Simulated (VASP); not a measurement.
OSZICAR of a VASP run on RuS2 (space group Pa-3):

File OSZICAR:
```
       N       E                     dE             d eps       ncg     rms          rms(c)
DAV:   1     0.384675750225E+03    0.38468E+03   -0.29759E+04   156   0.621E+02
DAV:   2    -0.583190350947E+02   -0.44299E+03   -0.43024E+03   160   0.222E+02
DAV:   3    -0.816175548028E+02   -0.23299E+02   -0.23006E+02   146   0.457E+01
DAV:   4    -0.820251498147E+02   -0.40760E+00   -0.40463E+00   160   0.612E+00
DAV:   5    -0.820311402764E+02   -0.59905E-02   -0.59832E-02   138   0.697E-01    0.789E+01
DAV:   6    -0.766133994543E+02    0.54177E+01   -0.38714E+01   138   0.276E+01    0.323E+01
DAV:   7    -0.753234331376E+02    0.12900E+01   -0.16850E+01   130   0.170E+01    0.239E+01
DAV:   8    -0.741438839684E+02    0.11795E+01   -0.49561E+00   130   0.104E+01    0.127E+00
DAV:   9    -0.741480416961E+02   -0.41577E-02   -0.21315E-01   152   0.135E+00    0.118E+00
DAV:  10    -0.741438583333E+02    0.41834E-02   -0.15514E-02   138   0.520E-01    0.457E-01
DAV:  11    -0.741437847396E+02    0.73594E-04   -0.92444E-04   152   0.101E-01    0.109E-01
DAV:  12    -0.741437629311E+02    0.21808E-04   -0.58666E-05   146   0.266E-02    0.351E-02
DAV:  13    -0.741437592887E+02    0.36424E-05   -0.24804E-05   128   0.198E-02    0.867E-03
DAV:  14    -0.741437591910E+02    0.97611E-07   -0.14492E-06    74   0.451E-03
   1 F= -.74143759E+02 E0= -.73962504E+02  d E =-.362511E+00
```

### Question
Which electronic solver shows in the log?

### Answer
It is blocked Davidson (ALGO = Normal, or the opening steps of other solvers). The INCAR had ALGO = Normal.

### Question
Can the final energy be trusted as converged?

### Answer
Only as far as the electronic loop goes: it met its threshold, but the energy is not converged in the basis. ENCUT = 150 eV is far too low for Ru and S, and the run's pressure of about -225 GPa is mostly an artefact of that small basis. The loop stopped with EDIFF = 1E-6, NELM = 100 (LDA (Ceperley-Alder, Perdew-Zunger), plane waves, VASP's LDA PAW potentials (set 64)).

The structure comes from a computed database's RuS2 entry; how it stands against other phases isn't given here. The cell was not relaxed at this level. The k-mesh is coarse (spacing up to 0.55 per Å, 2π included), so the numbers may not be converged in it. The run is one of a series of settings (ENCUT = 150, GGA removed, ISMEAR = -1, SIGMA = 0.272, KPOINTS 2×2×2 Γ-centred mesh shifted by (0.5, 0.5, 0.5), POTCAR Ru_pv S (LDA.64 set) against the base run), some of them coarse on purpose.
